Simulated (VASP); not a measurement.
# C (an interface model) in VASP: a series of runs

C (an interface model) is run at these levels: PBE; tasks: single point.

Program: VASP 6.6.1. These are calculated values, not measurements. Logs are shortened: lines on timing, memory, paths and dates and some standing lists are left out, and cuts for length are marked.

### 1 The cell of the first run

The cell holds layers of an interface, 12 atoms: a = 2.526 Å, b = 2.526 Å, c = 12.372 Å, α = 90.00°, β = 90.00°, γ = 120.00°.

### 2 Single point, PBE

The input, INCAR:

```
PREC = Accurate
ENCUT = 520
EDIFF = 1E-6
ISMEAR = 0
SIGMA = 0.03
LREAL = F
LASPH = T
NELM = 120
ALGO = Normal
ISIF = 2
LWAVE = F
LCHARG = F
GGA = PE
NBANDS = 36
GGA_COMPAT = F
```

The input, KPOINTS:

```
regular mesh
0
Gamma
  12 12 4
```

The input, POSCAR:

```
C
1.0
    2.5255209687      0.0000000000      0.0000000000
   -1.2627605345      2.1871653814      0.0000000000
    0.0000000000      0.0000000000     12.3724738622
C
12
Direct
    0.0000000000      0.0000000000      0.0000000000
    0.0000000000      0.0000000000      0.1250000000
    0.3333330000      0.6666670000      0.1666666937
    0.3333330000      0.6666670000      0.2916666937
    0.6666670000      0.3333330000      0.3333333874
    0.6666670000      0.3333330000      0.4583333874
    0.0000000000      0.0000000000      0.5000000811
    0.0000000000      0.0000000000      0.6250000811
    0.6666670000      0.3333330000      0.6666667748
    0.6666670000      0.3333330000      0.7916667748
    0.3333330000      0.6666670000      0.8333334685
    0.3333330000      0.6666670000      0.9583334685
```

Potentials or basis: VASP PAW PBE potentials, release 64 (C).

Launch:

```sh
$ cat potpaw_PBE.64/C/POTCAR > POTCAR
$ mpirun -np 1 vasp_std > vasp.out
```

OUTCAR:

```text
PREC = Accurate
   ENCUT = 520
   EDIFF = 1E-6
   ISMEAR = 0
   LREAL = F
   LASPH = T
   NELM = 120
   ISIF = 2
   GGA = PE

 ion  position               nearest neighbor table
   1  0.000  0.000  0.000-  12 1.55   2 1.55  12 1.55  12 1.55
   2  0.000  0.000  0.125-   3 1.55   1 1.55   3 1.55   3 1.55
   3  0.333  0.667  0.167-   2 1.55   4 1.55   2 1.55   2 1.55
   4  0.333  0.667  0.292-   5 1.55   5 1.55   3 1.55   5 1.55
   5  0.667  0.333  0.333-   4 1.55   4 1.55   6 1.55   4 1.55
   6  0.667  0.333  0.458-   7 1.55   5 1.55   7 1.55   7 1.55
   7  0.000  0.000  0.500-   6 1.55   8 1.55   6 1.55   6 1.55
   8  0.000  0.000  0.625-   9 1.55   7 1.55   9 1.55   9 1.55
   9  0.667  0.333  0.667-   8 1.55  10 1.55   8 1.55   8 1.55
  10  0.667  0.333  0.792-  11 1.55  11 1.55   9 1.55  11 1.55
  11  0.333  0.667  0.833-  10 1.55  10 1.55  12 1.55  10 1.55
  12  0.333  0.667  0.958-   1 1.55  11 1.55   1 1.55   1 1.55

  LATTYP: Found a hexagonal cell.
 ALAT       =     2.5255209687
 C/A-ratio  =     4.8989788703

  Lattice vectors:

 A1 = (   2.5255209687,   0.0000000000,   0.0000000000)
 A2 = (  -1.2627605345,   2.1871653814,   0.0000000000)
 A3 = (   0.0000000000,   0.0000000000,  12.3724738622)

Analysis of symmetry for initial positions (statically):
=====================================================================
 Subroutine PRICEL returns:
 Original cell was already a primitive cell.

 Routine SETGRP: Setting up the symmetry group for a
 hexagonal supercell.

 Subroutine GETGRP returns: Found 24 space group operations
 (whereof  6 operations were pure point group operations)
 out of a pool of 24 trial point group operations.

The static configuration has the point symmetry C_3v.
 The point group associated with its full space group is D_6h.

Analysis of symmetry for dynamics (positions and initial velocities):
=====================================================================
 Subroutine PRICEL returns:
 Original cell was already a primitive cell.

 Routine SETGRP: Setting up the symmetry group for a
 hexagonal supercell.

 Subroutine GETGRP returns: Found 24 space group operations
 (whereof  6 operations were pure point group operations)
 out of a pool of 24 trial point group operations.

The dynamic configuration has the point symmetry C_3v.
 The point group associated with its full space group is D_6h.

 Subroutine INISYM returns: Found 24 space group operations
 (whereof  6 operations are pure point group operations),
 and found     1 'primitive' translations

----------------------------------------------------------------------------------------

                                     Primitive cell

  volume of cell :      68.3422

  direct lattice vectors                    reciprocal lattice vectors
     2.525520969  0.000000000  0.000000000     0.395957908  0.228606407  0.000000000
    -1.262760534  2.187165381  0.000000000     0.000000000  0.457212796  0.000000000
     0.000000000  0.000000000 12.372473862     0.000000000  0.000000000  0.080824580

  length of vectors
     2.525520969  2.525521050 12.372473862     0.457212811  0.457212796  0.080824580

  position of ions in fractional coordinates (direct lattice)
     0.000000000  0.000000000  0.000000000
     0.000000000  0.000000000  0.125000000
     0.333333000  0.666667000  0.166666694
     0.333333000  0.666667000  0.291666694
     0.666667000  0.333333000  0.333333387
     0.666667000  0.333333000  0.458333387
     0.000000000  0.000000000  0.500000081
     0.000000000  0.000000000  0.625000081
     0.666667000  0.333333000  0.666666775
     0.666667000  0.333333000  0.791666775
     0.333333000  0.666667000  0.833333469
     0.333333000  0.666667000  0.958333469

  ion indices of the primitive-cell ions
   primitive index   ion index
                 1           1
                 2           2
                 3           3
                 4           4
                 5           5
                 6           6
                 7           7
                 8           8
                 9           9
                10          10
                11          11
                12          12

----------------------------------------------------------------------------------------

 KPOINTS: regular mesh

Automatic generation of k-mesh.
 Grid dimensions read from file:
 generate k-points for:   12   12    4

 Generating k-lattice:

  Cartesian coordinates                     Fractional coordinates (reciprocal lattice)
     0.032996492  0.019050534  0.000000000     0.083333333  0.000000000  0.000000000
     0.000000000  0.038101066  0.000000000     0.000000000  0.083333333  0.000000000
     0.000000000  0.000000000  0.020206145     0.000000000  0.000000000  0.250000000

  Length of vectors
     0.038101068  0.038101066  0.020206145

  Shift w.r.t. Gamma in fractional coordinates (k-lattice)
     0.000000000  0.000000000  0.000000000

 Subroutine IBZKPT returns following result:
 ===========================================

 Found     57 irreducible k-points:

 Following reciprocal coordinates:
            Coordinates               Weight
  0.000000  0.000000  0.000000      1.000000
  0.083333 -0.000000  0.000000      6.000000
  0.166667  0.000000  0.000000      6.000000
  0.250000 -0.000000  0.000000      6.000000
  0.333333  0.000000  0.000000      6.000000
  0.416667 -0.000000  0.000000      6.000000
[... 16 lines left out ...]
  0.250000 -0.000000  0.250000     12.000000
  0.333333  0.000000  0.250000     12.000000
 [... further k-points ...]
   k-points           NKPTS =     57   k-points in BZ     NKDIM =     57   number of bands    NBANDS=     36
   number of dos      NEDOS =    301   number of ions     NIONS =     12
   total plane-waves  NPLWV =  38400
   dimension x,y,z NGX =    20 NGY =   20 NGZ =   96
   dimension x,y,z NGXF=    40 NGYF=   40 NGZF=  192
   ions per type =              12
   NGX,Y,Z   is equivalent  to a cutoff of  13.17, 13.17, 12.90 a.u.
   NGXF,Y,Z  is equivalent  to a cutoff of  26.33, 26.33, 25.80 a.u.
 SYSTEM =  unknown system
   PREC   = accura    normal or accurate (medium, high low for compatibility)
   ISTART =      0    job   : 0-new  1-cont  2-samecut
   ICHARG =      2    charge: 1-file 2-atom 10-const
   ISPIN  =      1    spin polarized calculation?
   LNONCOLLINEAR =      F non collinear calculations
   LSORBIT =      F    spin-orbit coupling
   LASPH  =      T    aspherical Exc in radial PAW
   ENCUT  =  520.0 eV  38.22 Ry    6.18 a.u.   4.70  4.70 23.00*2*pi/ulx,y,z
   NELM   =    120;   NELMIN=  2; NELMDL= -5     # of ELM steps
   EDIFF  = 0.1E-05   stopping-criterion for ELM
   LREAL  =      F    real-space projection
   EDIFFG = 0.1E-04   stopping-criterion for IOM
   NSW    =      0    number of steps for IOM
   IBRION =     -1    ionic relax: 0-MD 1-quasi-New 2-CG
   NFREE  =      0    steps in history (QN), initial steepest desc. (CG)
   ISIF   =      2    stress and relaxation
   ISYM   =      2    0-nonsym 1-usesym 2-fastsym
   POTIM  = 0.5000    time-step for ionic-motion
   TEBEG  =    0.0;   TEEND  =   0.0 temperature during run
   PSTRESS=    0.0 pullay stress
   NELECT =      48.0000    total number of electrons
   NUPDOWN=      -1.0000    fix difference up-down
   EMIN   =  10.00;   EMAX   =-10.00  energy-range for DOS
   EFERMI =   0.00;   METHOD = LEGACY
   ISMEAR =     0;   SIGMA  =   0.03  broadening in eV -4-tet -1-fermi 0-gaus
   EFERMI_NEDOS =   21; number of points for ismear=-14 and -15
   IALGO  =     38    algorithm
   IMIX   =      4    mixing-type and parameters
     AMIX     =   0.40;   BMIX     =  1.00
     AMIX_MAG =   1.60;   BMIX_MAG =  1.00
  volume/ion in A,a.u.               =       5.70        38.43
  Fermi-wavevector in a.u.,A,eV,Ry     =   1.455210  2.749947 28.812170  2.117635
  Thomas-Fermi vector in A             =   2.572271
   LORBIT       =      0    0 simple, 1 ext, 2 COOP (PROOUT), +10 PAW based schemes
   GGA     = PE    functional components
   LHFCALC =     F    Hartree Fock is set to
   AEXX    =    0.0000 exact exchange contribution
   IVDW    =     0    specifies the selected vdW correction
   LEPSILON=     F    determine dielectric tensor
   LRPA    =     F    only Hartree local field effects (RPA)
 non-spin polarized calculation
 Gauss-broadening in eV      SIGMA  =   0.03
  energy-cutoff  :      520.00
  volume of cell :       68.34
 maximum number of plane-waves:      1871
 NGX is ok and might be reduce to    20
   NGX =  9   NGY =  9   NGZ = 47

 number of electron      47.9999995 magnetization

 Free energy of the ion-electron system (eV)
  ---------------------------------------------------
  ext. energy  EPLUGINS =         0.00000000
  ---------------------------------------------------
  free energy    TOTEN  =      -109.02567478 eV

  energy without entropy =     -109.02567478  energy(sigma->0) =     -109.02567478

 E-fermi :   9.9529     XC(G=0): -13.2286

 val. band max:        9.7633017225   @ k =   0.0000   0.0000   0.0000
 cond. band min:      14.1326170714   @ k =   0.3333   0.0000   0.0000
 fundamental gap:      4.3693153489
 Fermi energy:         9.9529291502

 k-point     1 :       0.0000    0.0000    0.0000
  band No.  band energies     occupation
      1     -11.7607      2.00000
      2     -11.0175      2.00000
      3     -10.9718      2.00000
      4      -8.7582      2.00000
      5      -8.7359      2.00000
      6      -5.9846      2.00000
[... 28 lines left out ...]
     35      17.6729      0.00000
     36      17.6731      0.00000

 k-point     2 :       0.0833   -0.0000    0.0000
  band No.  band energies     occupation
      1     -11.5904      2.00000
      2     -10.8486      2.00000
      3     -10.8024      2.00000
      4      -8.5943      2.00000
      5      -8.5714      2.00000
      6      -5.8332      2.00000
[... 28 lines left out ...]
     35      18.1918      0.00000
     36      18.2809      0.00000

 k-point     3 :       0.1667    0.0000    0.0000
  band No.  band energies     occupation
      1     -11.0815      2.00000
      2     -10.3444      2.00000
      3     -10.2964      2.00000
      4      -8.1055      2.00000
      5      -8.0803      2.00000
      6      -5.3810      2.00000
[... 28 lines left out ...]
     35      18.4578      0.00000
     36      19.5571      0.00000

 k-point     4 :       0.2500   -0.0000    0.0000
  band No.  band energies     occupation
      1     -10.2405      2.00000
      2      -9.5124      2.00000
      3      -9.4605      2.00000
      4      -7.3025      2.00000
      5      -7.2719      2.00000
      6      -4.6374      2.00000
[... 28 lines left out ...]
     35      19.0376      0.00000
     36      20.3836      0.00000

 k-point     5 :       0.3333    0.0000    0.0000
  band No.  band energies     occupation
      1      -9.0827      2.00000
      2      -8.3724      2.00000
      3      -8.3107      2.00000
      4      -6.2189      2.00000
      5      -6.1725      2.00000
      6      -3.6379      2.00000
[... 655 lines left out ...]
 k-point    22 :       0.1667    0.0000    0.2500
  band No.  band energies     occupation
      1     -11.0337      2.00000
      2     -10.6531      2.00000
      3      -9.8949      2.00000
      4      -8.7775      2.00000
      5      -7.3372      2.00000
      6      -5.7752      2.00000
[... 28 lines left out ...]
     35      18.4334      0.00000
     36      19.4952      0.00000

 k-point    23 :       0.2500   -0.0000    0.2500
  band No.  band energies     occupation
      1     -10.1932      2.00000
      2      -9.8161      2.00000
      3      -9.0654      2.00000
      4      -7.9618      2.00000
      5      -6.5445      2.00000
      6      -5.0189      2.00000
[... 28 lines left out ...]
     35      19.6817      0.00000
     36      19.7290      0.00000

 k-point    24 :       0.3333    0.0000    0.2500
  band No.  band energies     occupation
      1      -9.0361      2.00000
      2      -8.6657      2.00000
      3      -7.9284      2.00000
      4      -6.8511      2.00000
      5      -5.4777      2.00000
      6      -4.0114      2.00000
[... 28 lines left out ...]
     35      19.0250      0.00000
     36      19.8316      0.00000

 [... further k-points ...]

------------------------ aborting loop because EDIFF is reached ----------------------------------------

  FORCE on cell =-STRESS in cart. coord.  units (eV):
  Direction    XX          YY          ZZ          XY          YZ          ZX
  --------------------------------------------------------------------------------------
  -------------------------------------------------------------------------------------
  Total       -0.7447162     -0.7447163      2.7067104      0.0000000      0.0000000     -0.0000000
  in kB      -17.4587146    -17.4587156     63.4546167      0.0000004      0.0000000     -0.0000000
  external PRESSURE =       9.5123955 kB  Pullay stress =       0.0000000 kB

 VOLUME and BASIS-vectors are now :
 -----------------------------------------------------------------------------
  energy-cutoff  :      520.00
  volume of cell :       68.34
      direct lattice vectors                 reciprocal lattice vectors
     2.525520969  0.000000000  0.000000000     0.395957908  0.228606407  0.000000000
    -1.262760534  2.187165381  0.000000000     0.000000000  0.457212796  0.000000000
     0.000000000  0.000000000 12.372473862     0.000000000  0.000000000  0.080824580

 POSITION                                       TOTAL-FORCE (eV/Angst)
 -----------------------------------------------------------------------------------
      0.00000      0.00000      0.00000         0.000000      0.000000     -0.328787
      0.00000      0.00000      1.54656         0.000000      0.000000      0.328787
     -0.00000      1.45811      2.06208        -0.000000      0.000000      0.308991
     -0.00000      1.45811      3.60864         0.000000      0.000000     -0.024048
      1.26276      0.72905      4.12416         0.000000      0.000000      0.024048
      1.26276      0.72905      5.67072         0.000000     -0.000000     -0.308991
      0.00000      0.00000      6.18624        -0.000000     -0.000000     -0.328787
      0.00000      0.00000      7.73280        -0.000000      0.000000      0.328787
      1.26276      0.72905      8.24832         0.000000     -0.000000      0.308991
      1.26276      0.72905      9.79488         0.000000     -0.000000     -0.024048
     -0.00000      1.45811     10.31040         0.000000      0.000000      0.024048
     -0.00000      1.45811     11.85696        -0.000000      0.000000     -0.308991
 -----------------------------------------------------------------------------------
    total drift:                               -0.000000      0.000000     -0.002467

  FREE ENERGIE OF THE ION-ELECTRON SYSTEM (eV)
  ---------------------------------------------------
  free  energy   TOTEN  =      -109.0256747756 eV

  energy  without entropy=     -109.0256747756  energy(sigma->0) =     -109.02567478
```

Run time: 2.6 min. Hardware: 1 thread of Intel Xeon 8481C, shared host; peak memory 0.23 GiB.

What came out:

```yaml
Free_energy: -109.0257 eV
Pressure: 1.0 GPa
Largest_force: 0.329 eV/Å
Band_gap_on_the_k_mesh: 4.37 eV (least direct gap 5.29 eV)
```

Forces in eV/Å, atoms in the order of the input:
```
C    0.000  0.000 -0.329
C    0.000  0.000  0.329
C    0.000  0.000  0.309
C    0.000  0.000 -0.024
C    0.000  0.000  0.024
C    0.000  0.000 -0.309
C    0.000  0.000 -0.329
C    0.000  0.000  0.329
C    0.000  0.000  0.309
C    0.000  0.000 -0.024
C    0.000  0.000  0.024
C    0.000  0.000 -0.309
```

### 3 Single point, PBE

This run uses another cell than the first one, of 5.72 Å³/atom.

INCAR is that of step 2.

KPOINTS is that of step 2.

The input, POSCAR:

```
C
1.0
    2.5255210061      0.0000000290      0.0000000000
   -1.2627605281      2.1871653346      0.0000000000
    0.0000000000      0.0000000000     12.4265276170
C
12
Direct
    0.0000000000      0.0000000000     -0.0006547509
    0.0000000000      0.0000000000      0.1256547509
    0.3333333333      0.6666666667      0.1674100570
    0.3333333333      0.6666666667      0.2917418623
    0.6666666667      0.3333333333      0.3332581377
    0.6666666667      0.3333333333      0.4575899430
    0.0000000000      0.0000000000      0.4993452491
    0.0000000000      0.0000000000      0.6256547509
    0.6666666667      0.3333333333      0.6674100570
    0.6666666667      0.3333333333      0.7917418623
    0.3333333333      0.6666666667      0.8332581377
    0.3333333333      0.6666666667      0.9575899430
```

Potentials or basis: VASP PAW PBE potentials, release 64 (C).

Launch:

```sh
$ cat potpaw_PBE.64/C/POTCAR > POTCAR
$ mpirun -np 1 vasp_std > vasp.out
```

Run time: 2.6 min. Hardware: 1 thread of Intel Xeon 8481C, shared host; peak memory 0.23 GiB.

It converged, with:

```yaml
Free_energy: -109.0433 eV
Pressure: -1.0 GPa
Largest_force: 0.004 eV/Å
Band_gap_on_the_k_mesh: 4.42 eV (least direct gap 5.35 eV)
```

Forces in eV/Å, atoms in the order of the input:
```
C    0.000  0.000  0.004
C    0.000  0.000 -0.004
C    0.000  0.000 -0.002
C    0.000  0.000  0.001
C    0.000  0.000 -0.001
C    0.000  0.000  0.002
C    0.000  0.000  0.004
C    0.000  0.000 -0.004
C    0.000  0.000 -0.002
C    0.000  0.000  0.001
C    0.000  0.000 -0.001
C    0.000  0.000  0.002
```

Stress tensor (GPa, compression positive):
```
-1.83  0.00  0.00
 0.00 -1.83  0.00
 0.00  0.00  0.68
```

Levels at points of the mesh, in eV from the valence-band top:
```csv
k point,band 22,band 23,band 24,band 25,band 26,band 27
"(0.00, 0.00, 0.00)",-0.14,0.00,0.00,5.35,5.35,5.54
"(0.50, 0.00, 0.00)",-3.99,-3.58,-2.88,4.58,5.18,5.24
"(0.00, 0.00, 0.50)",-0.32,-0.32,-0.32,5.73,5.73,5.73
"(0.50, 0.00, 0.50)",-3.74,-3.22,-3.22,4.75,4.75,5.84
```
